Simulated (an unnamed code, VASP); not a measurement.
## KH99CO51 in two plane-wave programs

One calculation is typed for both programs; each brings its own data sets. How far apart do they land? The cell is taken from a series of runs on this material, whose earlier steps may have relaxed, scaled, displaced or heated it; both programs get it as it stands.

Calculated with the unnamed code; plane waves, with VASP 6.6.1 beside it; PBE with D3(BJ).

### Step 1. The starting structure

The cell holds 152 atoms: 51 O, 1 C, 99 H and 1 K. Its edges and angles: a = 11.521 Å, b = 11.521 Å, c = 11.521 Å, α = 90.0°, β = 90.0°, γ = 90.0°.

### Step 2. VASP: single point, PBE with D3(BJ)

With cell and atoms fixed, the geometry can't cause a difference; cores, projectors, grids and the points listed under the comparison can.

Lines of VASP's logs that name or quote its potential files are left out.

The input, INCAR:

```
SYSTEM = KH99CO51
PREC = Accurate
ENCUT = 600
EDIFF = 1E-06
NELM = 120
ISMEAR = 0
SIGMA = 0.01
LREAL = Auto
ALGO = Normal
GGA = PE
IVDW = 12
NBANDS = 315
LORBIT = 11
LWAVE = .FALSE.
LCHARG = .FALSE.
ISIF = 2
LASPH = .TRUE.
GGA_COMPAT = .FALSE.
EFERMI = MIDGAP
```

The input, POSCAR:

```
KH99CO51
1.0
   11.5205400000      0.0000000000      0.0000000000
    0.0000000000     11.5205400000      0.0000000000
    0.0000000000      0.0000000000     11.5205400000
O C H K
51 1 99 1
Direct
    0.4877700000      0.0302200000      0.1280500000
    0.6162300000      0.9344700000      0.0043100000
    0.8229800000      0.5895300000      0.9846000000
    0.2978300000      0.5532800000      0.8787400000
    0.1693200000      0.4505800000      0.3757700000
    0.7573600000      0.1109300000      0.9897800000
    0.3968000000      0.2539300000      0.7642100000
    0.4336500000      0.8142800000      0.3397800000
    0.3538300000      0.4977400000      0.1309700000
    0.0646900000      0.1035100000      0.8433800000
    0.7392500000      0.5716400000      0.7485100000
    0.6165500000      0.8110300000      0.8136400000
    0.8033300000      0.8129100000      0.9723400000
    0.1029400000      0.7542200000      0.4380000000
    0.1223900000      0.2242400000      0.2845200000
    0.8129100000      0.2540200000      0.4903400000
    0.9032800000      0.4768100000      0.5645600000
    0.0296400000      0.6012400000      0.0880800000
    0.5741000000      0.0860700000      0.8258100000
    0.3586600000      0.4933700000      0.5084900000
    0.2390700000      0.7556700000      0.2272900000
    0.1867900000      0.2036700000      0.5653700000
    0.1986200000      0.7371400000      0.9925300000
    0.7011500000      0.6210400000      0.2949600000
    0.6521100000      0.4629400000      0.1294400000
    0.8963500000      0.3021300000      0.2098000000
    0.6055300000      0.3589000000      0.3855900000
    0.7498800000      0.2415300000      0.7068200000
    0.2281000000      0.2313400000      0.9357300000
    0.7310200000      0.8973000000      0.6246000000
[... 116 atom lines left out ...]
    0.4696600000      0.5926800000      0.9232800000
    0.3459000000      0.7799100000      0.6751700000
    0.4557700000      0.7900300000      0.7641600000
    0.2645500000      0.9596000000      0.5598200000
    0.2321100000      0.8219000000      0.5509900000
    0.4033700000      0.2471500000      0.4838900000
```

The input, KPOINTS:

```
Automatic mesh
0
Gamma
1 1 1
0 0 0
```

The projector-augmented-wave data sets are O, C, H and K_sv (PBE family, release 64).

On the command line:

```
export OMP_NUM_THREADS=3
mpirun -np 1 vasp_gam
```

Numbers of over 12 decimals in the logs are rounded to 6 here.

Output:

```text
[banner, memory and clock lines left out]
running    1 mpi-ranks, on    1 nodes
[...]
Offloading initialized ...    1 GPUs detected
[...]
LDA part: xc-table for (Slater+PW92), standard interpolation
 POSCAR, INCAR and KPOINTS ok, starting setup
[...]
entering main loop
       N       E                     dE             d eps       ncg     rms          rms(c)
DAV:   1     0.362030026775E+04    0.36203E+04   -0.24523E+05   646   0.139E+03
DAV:   2    -0.427119045433E+03   -0.40474E+04   -0.38635E+04   777   0.327E+02
DAV:   3    -0.810168144073E+03   -0.38305E+03   -0.37997E+03   788   0.104E+02
DAV:   4    -0.816986498787E+03   -0.68184E+01   -0.67932E+01   772   0.152E+01
[...]
DAV:  18    -0.744680763087E+03    0.42648E-05   -0.21448E-05   732   0.105E-02    0.541E-03
DAV:  19    -0.744680761180E+03    0.19071E-05   -0.27752E-06   668   0.617E-03    0.285E-03
DAV:  20    -0.744680760581E+03    0.59936E-06   -0.20123E-06   596   0.539E-03
   1 F= -.75021325E+03 E0= -.75021325E+03  d E =0.000000E+00
```

From OUTCAR (step 2):

```text
  FREE ENERGIE OF THE ION-ELECTRON SYSTEM (eV)
  ---------------------------------------------------
  free  energy   TOTEN  =      -750.2132548198 eV

  energy  without entropy=     -750.2132548198  energy(sigma->0) =     -750.21325482
```

The run ends at a pressure of -2.35 GPa, with forces up to 4.5 eV/Å.

### Step 3. The unnamed code: single point, PBE with D3(BJ)

The unnamed code runs on its default PAW (the set named soft_2) files.

The same cell, functional and mesh now go to the unnamed code, which takes its cutoff from its data sets.

The input, input.yaml:

```yaml
crystal:
  lattice:
    - [11.52054, 0.0, 0.0]
    - [0.0, 11.52054, 0.0]
    - [0.0, 0.0, 11.52054]
  atoms:
    - { symbol: O, position: [0.48777, 0.03022, 0.12805] }
    - { symbol: C, position: [0.52463, 0.9512, 0.05967] }
    - { symbol: O, position: [0.61623, 0.93447, 0.00431] }
    - { symbol: H, position: [0.44929, 0.89038, 0.03532] }
    - { symbol: O, position: [0.82298, 0.58953, 0.9846] }
    - { symbol: H, position: [0.77254, 0.53348, 0.02759] }
    - { symbol: H, position: [0.80529, 0.58516, 0.89973] }
    - { symbol: O, position: [0.29783, 0.55328, 0.87874] }
    - { symbol: H, position: [0.21734, 0.52568, 0.86157] }
    - { symbol: H, position: [0.32677, 0.60115, 0.81237] }
    - { symbol: O, position: [0.16932, 0.45058, 0.37577] }
    - { symbol: H, position: [0.16944, 0.37042, 0.34247] }
    - { symbol: H, position: [0.1029, 0.49558, 0.34263] }
    - { symbol: O, position: [0.75736, 0.11093, 0.98978] }
    - { symbol: H, position: [0.83828, 0.08537, 0.00802] }
    - { symbol: H, position: [0.70193, 0.04666, 0.00798] }
    - { symbol: O, position: [0.3968, 0.25393, 0.76421] }
    - { symbol: H, position: [0.42382, 0.17256, 0.75069] }
    - { symbol: H, position: [0.31545, 0.25274, 0.79448] }
    - { symbol: O, position: [0.43365, 0.81428, 0.33978] }
    - { symbol: H, position: [0.46248, 0.89457, 0.35581] }
    - { symbol: H, position: [0.50072, 0.7592, 0.33838] }
    - { symbol: O, position: [0.35383, 0.49774, 0.13097] }
    - { symbol: H, position: [0.33166, 0.48327, 0.0483] }
    - { symbol: H, position: [0.29304, 0.54659, 0.16909] }
    - { symbol: O, position: [0.06469, 0.10351, 0.84338] }
    - { symbol: H, position: [0.14434, 0.13396, 0.85959] }
    - { symbol: H, position: [0.0071, 0.16811, 0.8501] }
    - { symbol: O, position: [0.73925, 0.57164, 0.74851] }
    - { symbol: H, position: [0.78722, 0.54789, 0.68018] }
[... 116 atom lines left out ...]
    - { symbol: H, position: [0.3459, 0.77991, 0.67517] }
    - { symbol: H, position: [0.45577, 0.79003, 0.76416] }
    - { symbol: O, position: [0.28638, 0.87982, 0.58612] }
    - { symbol: H, position: [0.26455, 0.9596, 0.55982] }
    - { symbol: H, position: [0.23211, 0.8219, 0.55099] }
    - { symbol: K, position: [0.40337, 0.24715, 0.48389] }
kpoints:
  mp_grid: { grid: [1, 1, 1] }
hamiltonian:
  xc: pbe
  dispersion: d3bj
scf:
  occupations: { method: fixed }
output:
  forces: true
  stress: true
  populations: true
  dos:
    method: { smearing: { sigma: 0.1 } }
    de: 0.1
    projected: { site_lists: { C: [C], H: [H], K: [K], O: [O] } }
  eigenvalues: true
```

On the command line:

```
dft run input.yaml --threads 4 --pin off --max-ram 8192MiB --backend cpu --events-out ev --progress --plain --runs-dir out
```

Output:

```text
Engine: dft, x86_64-unknown-linux-gnu
Pseudopotentials: kind: paw
Pseudopotential: O, paw, valence charge 6, recommended cutoff 420 eV (normal), O.paw
Pseudopotential: C, paw, valence charge 4, recommended cutoff 420 eV (normal), C.paw
Pseudopotential: H, paw, valence charge 1, recommended cutoff 420 eV (normal), H.paw
Pseudopotential: K, paw, valence charge 9, recommended cutoff 420 eV (normal), K.paw
Functional definition: PBE
  parameter kappa = 0.804
  parameter beta = 0.066725
  exchange = pbe_x(kappa = kappa, mu = beta*pi^2/3)
  correlation = pbe_c(beta = beta)
Crystal: 152 atoms, lattice volume = 1529.039 Å³
Basis set: ecut = 420 eV, 29855 PW (Γ), exchange–correlation on 160×160×160 points (8 copies of the dense FFT grid, shifted against one another)
Bands: 361, of which v1, the nominal top of the filled ones, is band 209 counted from 1 (208 counted from 0)
Symmetry: 1 space group operations
Space group: P1 (ITA 1), of the structure as read, at distance tolerance 1.2e-4 Å
k-points: 1
Non-local potential: O, projectors of the file, l = 0: 2, l = 1: 2, l = 2: 1
Non-local potential: C, projectors of the file, l = 0: 2, l = 1: 2, l = 2: 1
Non-local potential: H, projectors of the file, l = 0: 2, l = 1: 1
Non-local potential: K, projectors of the file, l = 0: 3, l = 1: 2, l = 2: 2
PAW form: soft (Blöchl's): semilocal exchange-correlation on the pseudo side does not see the compensation charge
PAW one-centre angular grid: O, 110 points (default); XC on 64 Gauss nodes
PAW one-centre angular grid: C, 110 points (default); XC on 64 Gauss nodes
PAW one-centre angular grid: H, 110 points (default); XC on 64 Gauss nodes
PAW one-centre angular grid: K, 110 points (default); XC on 64 Gauss nodes
Initial density: superposition of atomic densities (neutral atoms: chi_scale 0, normalization atom), corrected by the library's trained network
Initial wavefunctions: pseudopotential atomic-orbital guess
Functional: x = pbe(κ = 0.804, μ = 0.219515), c = pbe(β = 0.066725)
SCF iter   1: F=—  HF=-32324.489136 eV  |F-HF|=—  |Δ(HF+E_count)|=         —  Δρ=3.16e-3  dr2=2.27e-1  ethr=1.77e-3  ⟨swp⟩=5.0  Hψ=1276  notcnv=0  defer=150
preconditioner: auto → Resta (q_TF=auto, 2.198 Å⁻¹)  ε∞=2.2  [insulator: Δε(μ)=4.309 eV  Ē_g=17.720 eV  n_scr=256 (ndim 8)  ℏωp=19.4 eV  f_vac=0.270  ε∞_Penn≈2.2]
SCF iter   2: F=—  HF=-32324.384293 eV  |F-HF|=—  |Δ(HF+E_count)|=   1.05e-1  Δρ=1.53e-3  dr2=4.27e-2  ethr=5.43e-5  ⟨swp⟩=2.0  Hψ=521  notcnv=0  defer=150
SCF iter   3: F=—  HF=-32324.355250 eV  |F-HF|=—  |Δ(HF+E_count)|=   2.90e-2  Δρ=6.56e-4  dr2=1.07e-2  ethr=1.02e-5  ⟨swp⟩=2.0  Hψ=373  notcnv=0  defer=150
SCF iter   4: F=—  HF=-32324.351771 eV  |F-HF|=—  |Δ(HF+E_count)|=   3.48e-3  Δρ=2.44e-4  dr2=1.03e-3  ethr=2.56e-6  ⟨swp⟩=2.0  Hψ=426  notcnv=0  defer=150
SCF iter   5: F=—  HF=-32324.351714 eV  |F-HF|=—  |Δ(HF+E_count)|=   5.71e-5  Δρ=1.13e-4  dr2=1.85e-4  ethr=2.46e-7  ⟨swp⟩=2.0  Hψ=427  notcnv=0  defer=150
SCF iter   6: F=—  HF=-32324.351704 eV  |F-HF|=—  |Δ(HF+E_count)|=   9.60e-6  Δρ=6.57e-5  dr2=5.73e-5  ethr=4.42e-8  ⟨swp⟩=3.0  Hψ=474  notcnv=0  defer=147
SCF iter   7: F=—  HF=-32324.351472 eV  |F-HF|=—  |Δ(HF+E_count)|=   2.33e-4  Δρ=1.71e-5  dr2=3.70e-6  ethr=1.37e-8  ⟨swp⟩=3.0  Hψ=570  notcnv=0  defer=144
SCF iter   8: F=—  HF=-32324.351472 eV  |F-HF|=—  |Δ(HF+E_count)|=   7.48e-7  Δρ=8.67e-6  dr2=1.00e-6  ethr=8.84e-10  ⟨swp⟩=3.0  Hψ=476  notcnv=0  defer=144
SCF iter   9: F=-32324.351472 eV  HF=-32324.351472 eV  |F-HF|=1.10e-8  |Δ(HF+E_count)|=   2.64e-8  Δρ=1.98e-6  dr2=5.16e-8  ethr=2.39e-11  ⟨swp⟩=14.0  Hψ=2892  notcnv=0
SCF 1 converged in 9 iterations: F = -32324.351472 eV  dr2 = 5.16e-8
  greatest PAW one-centre occupation: 0.987 electrons in one spin orbital (limit 2), on the K atom at site 151 (counted from 0), in its partial waves of l = 0
SCF converged after 9 iterations
Free energy (F): -32324.351472 eV
Harris-Foulkes:  -32324.351472 eV  (|F-HF|=1.10e-8)
Internal energy: -32324.351472 eV  (E = F + TS)
E sigma→0 (E₀):  -32324.351472 eV
Fermi energy:    -2.068946 eV
--- Per-component energies (eV) ---
  E_band       = -3997.948069
  E_kinetic    = 10603.363244
  E_local      = -33645.849973  (includes V_loc(G=0)·N_el)
  E_nonlocal   = 2659.053533
  E_hartree    = 12222.051801
  E_xc         = -4785.875535
  E_vxc        = -6106.286012  (∫ρ·V_xc dr)
  E_paw        = -9021.775618  (= ΣΔE_a)
  E_vpaw       = -1952.353222  (= ΣTr[D̂ρ^β])
  E_aug_tail   = 0.013239  (compensation charges beyond the density's cutoff)
  E_ewald      = -10349.798899
  E_disp       = -5.533264  (pairwise vdW)
  E_smearing   = -0.000000  (= −TS)
  E_closure    = 0.000000  (closes the sum)
  Σ components = -32324.351472   (vs F -32324.351472, Δ=0.00e0)
--- Forces (eV/Å), atoms counted from 1 ---
  atom   1  O      2.22967997    -0.52903529    -0.47415067
[...]
atom 125  O     -0.19510392     0.21236824     0.91050445
  atom 126  H      0.15715617     0.43330153    -1.43271980
  atom 127  H     -0.21771418    -0.21518043     0.38112325
  atom 128  O     -0.39137728    -0.50531282    -0.15477168
  atom 129  H      1.25048207    -0.62240050     0.53128650
  atom 130  H     -0.81327926     1.25758133    -0.52712254
  atom 131  O      0.52652656    -0.00861200    -0.09053577
  atom 132  H     -0.62494638     0.64405545     0.78685014
  atom 133  H      0.28066574    -0.62009086    -0.44595600
  atom 134  O     -0.22890241     0.23411268     0.05825773
  atom 135  H      0.54589768    -0.30921188    -0.54587029
  atom 136  H     -0.60853816    -0.22710502    -0.00361002
  atom 137  O     -0.44414704     0.11652738    -0.11308839
  atom 138  H      0.18094634    -0.35425517     0.18501757
  atom 139  H      0.41133999     0.19945354    -0.39010758
  atom 140  O      0.14992240     0.31510872     1.07596410
  atom 141  H      0.13763055     0.36424732    -0.04929615
  atom 142  H     -0.71416057    -0.50299163    -0.84457838
  atom 143  O     -0.42701459     0.41459333    -0.19178813
  atom 144  H     -0.44528858     0.55200613    -0.31763213
  atom 145  H      1.08071173    -0.91726147     0.45744031
  atom 146  O     -0.14595318    -0.00304665     0.07082249
  atom 147  H      0.91877601     0.07658489     0.96411841
  atom 148  H     -0.47914295    -0.67752111    -0.63220962
  atom 149  O     -0.77690198     0.31276074    -0.49271320
  atom 150  H     -0.60369647    -1.52798713    -0.00927287
  atom 151  H      0.28118050     1.03111333    -0.10221600
  atom 152  K      0.11208620    -0.10060873     0.48461174
  max |Σ_I F_I| component: 1.04e-4 eV/Å
--- Stress (GPa, compression-positive) ---
       -2.483722      -0.090022       0.332687
       -0.090022      -2.647587      -0.170022
        0.332687      -0.170022      -1.605668
  P = ⅓ Tr σ = -2.2457 GPa (-22.457 kbar)
--- Band table (eV) ---
  k-point 0: bands = [... 205 lower, -2.3775, -2.2454, -2.1707, -2.0689, 2.1373, 2.2163, 3.4040, 3.4662, ... 148 higher]
--- Löwdin populations: 152 sites ---
  site symbol       q [e]
     0      O      6.4333
     1      C      3.5359
     2      O      6.4129
     3      H      0.8713
     4      O      6.6411
     5      H      0.6036
     6      H      0.6095
     7      O      6.7064
     8      H      0.6059
     9      H      0.6173
    10      O      6.7044
    11      H      0.6104
    12      H      0.6134
    13      O      6.7198
    14      H      0.6325
    15      H      0.6388
    16      O      6.7030
    17      H      0.6104
    18      H      0.6045
    19      O      6.6863
    20      H      0.6132
    21      H      0.5941
    22      O      6.6708
    23      H      0.5974
[...]
144      H      0.6053
   145      O      6.7359
   146      H      0.6125
   147      H      0.6156
   148      O      6.6684
   149      H      0.6004
   150      H      0.5948
   151      K      8.1527
  spilling = 0.010766 (of n_electrons = 418.000000)
```

The job ended after 7.9 s (4 threads of AMD EPYC 9R45 (Zen 5), shared host; peak memory 1.9 GiB).

In the SCF lines HF is the Harris–Foulkes energy and dr2 the Hartree energy of the density residual, in eV; the loop may stop once dr2 is under the threshold and the program's other checks hold. Hψ counts applications of the Hamiltonian.

### Step 4. Comparison

Known differences besides the potentials themselves: fixed occupations in the unnamed code, narrow Gaussian smearing in VASP; the cutoff is 420 eV in the unnamed code and 600 eV in VASP (PREC = Accurate, projectors in real space). Total energies have different zeros and are not compared.

Both answers:

```tsv
quantity	unnamed code	VASP	difference
pressure (GPa)	-2.25	-2.35	+0.10
gap on the k mesh (eV)	4.206	4.179	+0.027
```

Forces on 8 of the 152 atoms, those with the largest forces and the largest differences (eV/Å; atoms numbered as in POSCAR):

```tsv
atom	unnamed code x, y, z	VASP x, y, z
O1	2.230, -0.529, -0.474	2.127, -0.338, -0.311
O2	0.448, 0.795, 1.023	0.733, 0.734, 0.845
C52	-4.162, -0.953, -0.185	-4.355, -1.084, -0.170
H79	-0.563, 1.390, 0.790	-0.505, 1.348, 0.750
H87	0.199, 1.662, -0.082	0.196, 1.582, -0.098
H128	1.473, 0.459, 0.407	1.405, 0.414, 0.386
H137	-0.813, 1.258, -0.527	-0.784, 1.196, -0.497
H150	-0.604, -1.528, -0.009	-0.602, -1.452, -0.014
```

The forces differ by 47 meV/Å r.m.s., which is 8.6 % of the r.m.s. force of 0.551 eV/Å (both taken over all components). A gap on the mesh is an upper bound, since the band edges may lie between its points.

### Step 5. Summary of results

| Property | Result |
| --- | --- |
| r.m.s. force difference (single point, PBE with D3(BJ)) | 8.6 % of the r.m.s. force |

The r.m.s. force difference is 8.6 % of the r.m.s. force (single point, PBE with D3(BJ)), beyond the 3 % picked in this series as the mark of a large difference. What causes the difference of the single point, PBE with D3(BJ) pair stays open here. Such differences can come from data sets, numerical settings and the points named under the comparisons, not from the functional's error against experiment.

[Lines on the potential files, build, host, timing and source positions are cut from VASP's logs without a mark.]

[Logs are printed without paths, hosts, clocks, repeated set-up lines and the standing remarks that a program may print on its own settings, such as how far it seeks lower states.]

[Hosts, paths, dates, database ids (printed as entryN), source tags and the programs' standing remarks are cut or masked in the printed files.]

[VASP runs that did not converge can be left out without a line of their own.]
